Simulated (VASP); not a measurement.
# ZrOs (Pm-3m) in VASP: a series of runs

ZrOs is run at these levels: PBEsol; tasks: single point, relaxation of cell and atoms.

Program: VASP 6.6.1. These are calculated values, not measurements. Logs are shortened: lines on timing, memory, paths and dates and some standing lists are left out, and cuts for length are marked.

## 1. The cell of the first run

The structure is cubic, space group Pm-3m (No. 221). Conventional cell: a = 3.258 Å, b = 3.258 Å, c = 3.258 Å, α = 90.00°, β = 90.00°, γ = 90.00°. Zr (site symmetry m-3m) has 8 Os at 2.82 Å and 6 Zr at 3.26 Å within 3.7 Å. Within 3.7 Å of Os (site symmetry m-3m) lie 8 Zr at 2.82 Å and 6 Os at 3.26 Å.

## 2. Single point, PBEsol

File INCAR:

```
ALGO = Normal
EDIFF = 1E-7
ENCUT = 520
GGA = PS
ISIF = 2
ISMEAR = -1
LASPH = True
LCHARG = True
LELF = True
LREAL = False
LVHAR = True
LWAVE = False
NBANDS = 17
NELM = 80
PREC = Accurate
SIGMA = 0.05
```

File KPOINTS:

```
k-points
0
Gamma
  13 13 13
```

File POSCAR:

```
ZrOs
1.0
    3.2578312491      0.0000000000      0.0000000000
    0.0000000000      3.2578312491      0.0000000000
    0.0000000000      0.0000000000      3.2578312491
Zr Os
1 1
Direct
    0.0000000000      0.0000000000      0.0000000000
    0.5000000000      0.5000000000      0.5000000000
```

Potentials or basis: VASP PAW PBE potentials, release 64 (Zr_sv, Os).

On the command line:

```
$ cat potpaw_PBE.64/Zr_sv/POTCAR potpaw_PBE.64/Os/POTCAR > POTCAR
$ mpirun -np 1 vasp_std > vasp.out
```

OUTCAR:

```text
EDIFF = 1E-7
   ENCUT = 520
   GGA = PS
   ISIF = 2
   ISMEAR = -1
   LASPH = True
   LREAL = False
   NELM = 80
   PREC = Accurate

 ion  position               nearest neighbor table
   1  0.000  0.000  0.000-   2 2.82   2 2.82   2 2.82   2 2.82   2 2.82   2 2.82   2 2.82   2 2.82

   2  0.500  0.500  0.500-   1 2.82   1 2.82   1 2.82   1 2.82   1 2.82   1 2.82   1 2.82   1 2.82

  LATTYP: Found a simple cubic cell.
 ALAT       =     3.2578312491

  Lattice vectors:

 A1 = (   3.2578312491,   0.0000000000,   0.0000000000)
 A2 = (   0.0000000000,   3.2578312491,   0.0000000000)
 A3 = (   0.0000000000,   0.0000000000,   3.2578312491)

Analysis of symmetry for initial positions (statically):
=====================================================================
 Subroutine PRICEL returns:
 Original cell was already a primitive cell.

 Routine SETGRP: Setting up the symmetry group for a
 simple cubic supercell.

 Subroutine GETGRP returns: Found 48 space group operations
 (whereof 48 operations were pure point group operations)
 out of a pool of 48 trial point group operations.

The static configuration has the point symmetry O_h .

Analysis of symmetry for dynamics (positions and initial velocities):
=====================================================================
 Subroutine PRICEL returns:
 Original cell was already a primitive cell.

 Routine SETGRP: Setting up the symmetry group for a
 simple cubic supercell.

 Subroutine GETGRP returns: Found 48 space group operations
 (whereof 48 operations were pure point group operations)
 out of a pool of 48 trial point group operations.

The dynamic configuration has the point symmetry O_h .

 Subroutine INISYM returns: Found 48 space group operations
 (whereof 48 operations are pure point group operations),
 and found     1 'primitive' translations

----------------------------------------------------------------------------------------

                                     Primitive cell

  volume of cell :      34.5769

  direct lattice vectors                    reciprocal lattice vectors
     3.257831249  0.000000000  0.000000000     0.306952670  0.000000000  0.000000000
     0.000000000  3.257831249  0.000000000     0.000000000  0.306952670  0.000000000
[... 75 lines left out ...]
 SYSTEM =  unknown system
   PREC   = accura    normal or accurate (medium, high low for compatibility)
   ISTART =      0    job   : 0-new  1-cont  2-samecut
   ICHARG =      2    charge: 1-file 2-atom 10-const
   ISPIN  =      1    spin polarized calculation?
   LNONCOLLINEAR =      F non collinear calculations
   LSORBIT =      F    spin-orbit coupling
   LASPH  =      T    aspherical Exc in radial PAW
   ENCUT  =  520.0 eV  38.22 Ry    6.18 a.u.   6.06  6.06  6.06*2*pi/ulx,y,z
   NELM   =     80;   NELMIN=  2; NELMDL= -5     # of ELM steps
   EDIFF  = 0.1E-06   stopping-criterion for ELM
   LREAL  =      F    real-space projection
   EDIFFG = 0.1E-05   stopping-criterion for IOM
   NSW    =      0    number of steps for IOM
   IBRION =     -1    ionic relax: 0-MD 1-quasi-New 2-CG
   NFREE  =      0    steps in history (QN), initial steepest desc. (CG)
   ISIF   =      2    stress and relaxation
   ISYM   =      2    0-nonsym 1-usesym 2-fastsym
   POTIM  = 0.5000    time-step for ionic-motion
   TEBEG  =    0.0;   TEEND  =   0.0 temperature during run
   PSTRESS=    0.0 pullay stress
   NELECT =      20.0000    total number of electrons
   NUPDOWN=      -1.0000    fix difference up-down
   EMIN   =  10.00;   EMAX   =-10.00  energy-range for DOS
   EFERMI =   0.00;   METHOD = LEGACY
   ISMEAR =    -1;   SIGMA  =   0.05  broadening in eV -4-tet -1-fermi 0-gaus
   EFERMI_NEDOS =   21; number of points for ismear=-14 and -15
   IALGO  =     38    algorithm
   IMIX   =      4    mixing-type and parameters
     AMIX     =   0.40;   BMIX     =  1.00
     AMIX_MAG =   1.60;   BMIX_MAG =  1.00
  volume/ion in A,a.u.               =      17.29       116.67
  Fermi-wavevector in a.u.,A,eV,Ry     =   1.364027  2.577637 25.314581  1.860569
  Thomas-Fermi vector in A             =   2.490378
   LORBIT       =      0    0 simple, 1 ext, 2 COOP (PROOUT), +10 PAW based schemes
   GGA     = PS    functional components
   LHFCALC =     F    Hartree Fock is set to
   AEXX    =    0.0000 exact exchange contribution
   IVDW    =     0    specifies the selected vdW correction
   LEPSILON=     F    determine dielectric tensor
   LRPA    =     F    only Hartree local field effects (RPA)
 non-spin polarized calculation
  energy-cutoff  :      520.00
  volume of cell :       34.58
 maximum number of plane-waves:       947
   NGX = 13   NGY = 13   NGZ = 13

 number of electron      20.0000000 magnetization

 Free energy of the ion-electron system (eV)
  ---------------------------------------------------
  ext. energy  EPLUGINS =         0.00000000
  ---------------------------------------------------
  free energy    TOTEN  =       -22.41378368 eV

  energy without entropy =      -22.40872306  energy(sigma->0) =      -22.41125337

 E-fermi :   9.7472     XC(G=0): -12.7889

 val. band max:        9.7143612788   @ k =   0.4615   0.4615   0.1538
 cond. band min:       9.8013585060   @ k =   0.4615   0.3846   0.0000
 fundamental gap:      0.0869972272
 Fermi energy:         9.7471785111

 k-point     1 :       0.0000    0.0000    0.0000
  band No.  band energies     occupation
      1     -38.8826      2.00000
      2     -16.7698      2.00000
      3     -16.7698      2.00000
      4     -16.7698      2.00000
      5       1.7297      2.00000
      6       4.5135      2.00000
[... 457 lines left out ...]
      4     -16.7161      2.00000
      5       4.2836      2.00000
      6       5.2746      2.00000
[... 9 lines left out ...]
     16      15.6325      0.00000
     17      20.3068      0.00000

 [... further k-points ...]
[... 5 lines left out ...]
  --------------------------------------------------------------------------------------
  -------------------------------------------------------------------------------------
  Total       -0.4489186     -0.4489186     -0.4489186      0.0000000     -0.0000000      0.0000000
  in kB      -20.8013937    -20.8013937    -20.8013937      0.0000000     -0.0000000      0.0000000
  external PRESSURE =     -20.8013937 kB  Pullay stress =       0.0000000 kB

 VOLUME and BASIS-vectors are now :
 -----------------------------------------------------------------------------
  energy-cutoff  :      520.00
  volume of cell :       34.58
      direct lattice vectors                 reciprocal lattice vectors
     3.257831249  0.000000000  0.000000000     0.306952670  0.000000000  0.000000000
     0.000000000  3.257831249  0.000000000     0.000000000  0.306952670  0.000000000
     0.000000000  0.000000000  3.257831249     0.000000000  0.000000000  0.306952670

 POSITION                                       TOTAL-FORCE (eV/Angst)
 -----------------------------------------------------------------------------------
      0.00000      0.00000      0.00000         0.000000      0.000000      0.000000
      1.62892      1.62892      1.62892         0.000000      0.000000      0.000000
 -----------------------------------------------------------------------------------
    total drift:                                0.000000      0.000000     -0.000000

  FREE ENERGIE OF THE ION-ELECTRON SYSTEM (eV)
  ---------------------------------------------------
  free  energy   TOTEN  =       -22.4137836783 eV

  energy  without entropy=      -22.4087230609  energy(sigma->0) =      -22.41125337
```

stdout:

```text
POSCAR found type information on POSCAR ZrOs
 POSCAR found :  2 types and       2 ions
 scaLAPACK will be used
 -----------------------------------------------------------------------------
|                                                                             |
|                                                                             |
|     You enforced a specific xc type in the INCAR file but a different       |
|     I HOPE YOU KNOW WHAT YOU ARE DOING!                                     |
|                                                                             |
 -----------------------------------------------------------------------------

 LDA part: xc-table for (Slater+PW92), standard interpolation
 POSCAR, INCAR and KPOINTS ok, starting setup
 FFT: planning ... GRIDC
 FFT: planning ... GRID_SOFT
 FFT: planning ... GRID
 WAVECAR not read
 entering main loop
```

Wall time 23 s (1 thread of Intel Xeon Platinum 8259CL at 2.50GHz (Skylake/Cascade Lake), shared host); peak memory 0.18 GiB.

What came out:

- Free energy: -22.4138 eV
- Pressure: -2.1 GPa
- Band gap on the k mesh: zero (bands 10 and 11 overlap by 1.02 eV)

Caveat: the PAW data sets were made with another functional, which shifts forces and pressure a little; spin-orbit coupling is left out, which moves the levels of the heavy elements.

## 3. Relaxation of cell and atoms, PBEsol

This run uses another cell than the first one, of 16.85 Å³/atom.

File INCAR:

```
SYSTEM = ZrOs
  PREC = Accurate
  ENCUT = 600
  EDIFF = 1E-6
  ISMEAR = -1
  SIGMA = 0.05
  LREAL = .FALSE.
  LASPH = .TRUE.
  NELM = 60
  ALGO = Normal
  ISIF = 3
  LWAVE = .FALSE.
  LCHARG = .FALSE.
  GGA = PS
  IBRION = 2
  NSW = 80
  EDIFFG = -0.01
```

File KPOINTS:

```
Automatic mesh
0
G
  13 13 13
  0 0 0
```

File POSCAR:

```
ZrOs
1.0
    3.2300000000      0.0000000000      0.0000000000
    0.0000000000      3.2300000000      0.0000000000
    0.0000000000      0.0000000000      3.2300000000
Zr Os
1 1
Direct
    0.0000000000      0.0000000000      0.0000000000
    0.5000000000      0.5000000000      0.5000000000
```

Potentials or basis: VASP PAW PBE potentials, release 64 (Zr_sv, Os).

On the command line:

```
$ cat potpaw_PBE.64/Zr_sv/POTCAR potpaw_PBE.64/Os/POTCAR > POTCAR
$ mpirun -np 1 vasp_std > vasp.out
```

It took 57 s on 1 thread of AMD EPYC 9R45 (Zen 5), shared host; peak memory 0.18 GiB.

The run converged. Its results:

| Item | Value |
| --- | --- |
| Free energy | -22.4161 eV |
| Relaxed volume | 17.13 Å³/atom |
| Relaxed cell | a = 3.248 Å, b = 3.248 Å, c = 3.248 Å, α = 90.00°, β = 90.00°, γ = 90.00° |
| Space group after relaxing (to 0.1 Å) | Pm-3m (No. 221) |
| Energy gained by relaxing | 3.4 meV/atom |
| Ionic steps | 3 |
| Pressure after relaxing | -0.1 GPa |
| Band gap on the k mesh | zero (bands 10 and 11 overlap by 1.04 eV) |

The path:
| step | energy change (eV) | largest force (eV/Å) | pressure (GPa) | volume (Å³) |
| --- | --- | --- | --- | --- |
| 1 | 0.0000 | 0.0000 | 3.90 | 33.70 |
| 2 | 0.0353 | 0.0000 | -8.78 | 35.74 |
| 3 | -0.0068 | 0.0000 | -0.06 | 34.27 |

Final structure:
```xyz
2
Lattice="3.2481 0.0000 0.0000 0.0000 3.2481 0.0000 0.0000 0.0000 3.2481" Properties=species:S:1:pos:R:3 pbc="T T T"
Zr    0.0000    0.0000    0.0000
Os    1.6241    1.6241    1.6241
```

Levels at points of the mesh, in eV from the Fermi level:
```
           k point  band 7  band 8  band 9  band 10  band 11  band 12  band 13  band 14
(0.00, 0.00, 0.00)   -5.31   -1.62   -1.62    -1.62     2.16     2.16     5.30     5.30
```

Caveat: the PAW data sets were made with another functional, which shifts forces and pressure a little; spin-orbit coupling is left out, which moves the levels of the heavy elements.

[end of part 1 of 2]
